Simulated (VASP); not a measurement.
Level of theory: RPBE GGA, VASP's PBE PAW potentials (set 64) (plane waves; VASP).

The input files of a VASP run:

### INCAR
```
ALGO = Normal
EDIFF = 1E-7
ENCUT = 520
GGA = RP
ICHARG = 11
ISMEAR = 0
LASPH = T
LCHARG = F
LMAXMIX = 4
LORBIT = 11
LREAL = F
LWAVE = F
NELM = 100
PREC = Accurate
SIGMA = 0.05
SYSTEM = Te
```

### KPOINTS
```
k-points along high-symmetry lines
10
Line-mode
Reciprocal
  0.000000   0.000000   0.000000 ! GAMMA
  0.500000   0.000000   0.000000 ! M

  0.500000   0.000000   0.000000 ! M
  0.333333   0.333333   0.000000 ! K

  0.333333   0.333333   0.000000 ! K
  0.000000   0.000000   0.000000 ! GAMMA

  0.000000   0.000000   0.000000 ! GAMMA
  0.000000   0.000000   0.500000 ! A

  0.000000   0.000000   0.500000 ! A
  0.500000   0.000000   0.500000 ! L

  0.500000   0.000000   0.500000 ! L
  0.333333   0.333333   0.500000 ! H

  0.333333   0.333333   0.500000 ! H
  0.000000   0.000000   0.500000 ! A

  0.500000   0.000000   0.500000 ! L
  0.500000   0.000000   0.000000 ! M

  0.333333   0.333333   0.500000 ! H
  0.333333   0.333333   0.000000 ! K
```

File POSCAR:
```
Te
11.5036540
  0.2791113818  -0.4834350264   0.0000000000
  0.2791113818   0.4834350264   0.0000000000
  0.0000000000   0.0000000000   0.4999999995
Te
3
Cartesian
  0.0501306810   0.0868288736   0.3333334996
  0.4579614016   0.0000000000   0.0000000000
  0.0501306810  -0.0868288736   0.1666664998
```

POTCAR, in this order: Te (PBE.64 set). Program: vasp_std. Read from the step before: CHGCAR.

What VASP printed:

OSZICAR:
```
       N       E                     dE             d eps       ncg     rms          rms(c)
DAV:   1     0.868813718995E+02    0.86881E+02   -0.57362E+03  2340   0.101E+03
DAV:   2    -0.705398146962E+00   -0.87587E+02   -0.84322E+02  3205   0.145E+02
DAV:   3    -0.820215167312E+01   -0.74968E+01   -0.74612E+01  2735   0.491E+01
DAV:   4    -0.839555235283E+01   -0.19340E+00   -0.19324E+00  3253   0.964E+00
DAV:   5    -0.839911821678E+01   -0.35659E-02   -0.35658E-02  3408   0.131E+00
DAV:   6    -0.839917117699E+01   -0.52960E-04   -0.52960E-04  3394   0.134E-01
DAV:   7    -0.839917218427E+01   -0.10073E-05   -0.10073E-05  3364   0.167E-02
DAV:   8    -0.839917219867E+01   -0.14398E-07   -0.14402E-07  2942   0.193E-03
   1 F= -.83991722E+01 E0= -.83991722E+01  d E =-.949507E-13
```

OUTCAR:
```
 val. band max:       -0.1173088879   @ k =   0.3333   0.3333   0.3333

 cond. band min:       1.3911557647   @ k =   0.3333   0.3333   0.5000



 k-point     1 :       0.0000    0.0000    0.0000
  band No.  band energies     occupation
      1     -12.2111      2.00000
      2      -9.4335      2.00000
      3      -9.4335      2.00000
      4      -3.0523      2.00000
      5      -3.0523      2.00000
      6      -2.1585      2.00000
      7      -1.3438      2.00000
      8      -1.3438      2.00000
      9      -0.2000      2.00000
     10       2.1756      0.00000
     11       2.1756      0.00000
     12       2.5101      0.00000
     13       4.3948      0.00000

 k-point     2 :       0.0556    0.0000    0.0000
  band No.  band energies     occupation
      1     -12.2104      2.00000
      2      -9.4347      2.00000
      3      -9.4337      2.00000
      4      -3.0559      2.00000
      5      -3.0547      2.00000
      6      -2.1534      2.00000
      7      -1.3460      2.00000
      8      -1.3431      2.00000
      9      -0.2030      2.00000
     10       2.1750      0.00000
     11       2.1750      0.00000
     12       2.5207      0.00000
     13       4.4181      0.00000

 k-point     3 :       0.1111    0.0000    0.0000
  band No.  band energies     occupation
      1     -12.2084      2.00000
      2      -9.4382      2.00000
      3      -9.4343      2.00000
      4      -3.0660      2.00000
      5      -3.0614      2.00000
      6      -2.1385      2.00000
      7      -1.3524      2.00000
      8      -1.3419      2.00000
      9      -0.2116      2.00000
     10       2.1737      0.00000
     11       2.1754      0.00000
     12       2.5512      0.00000
     13       4.4852      0.00000

 k-point     4 :       0.1667    0.0000    0.0000
  band No.  band energies     occupation
      1     -12.2052      2.00000
      2      -9.4436      2.00000
      3      -9.4351      2.00000
      4      -3.0810      2.00000
...
```

The density is held fixed in this step, so its total energy and stress have no physical meaning. Unless said otherwise, spin-orbit coupling is left out, though it shifts the bands of the heavy elements here.

The compound is Te in the trig structure. It was relaxed first, which changed the volume by +101 %: the helical chains drifted far apart, as RPBE has no dispersion attraction to hold them together. The bands and gap are therefore those of widely spaced chains, not of real bulk tellurium.
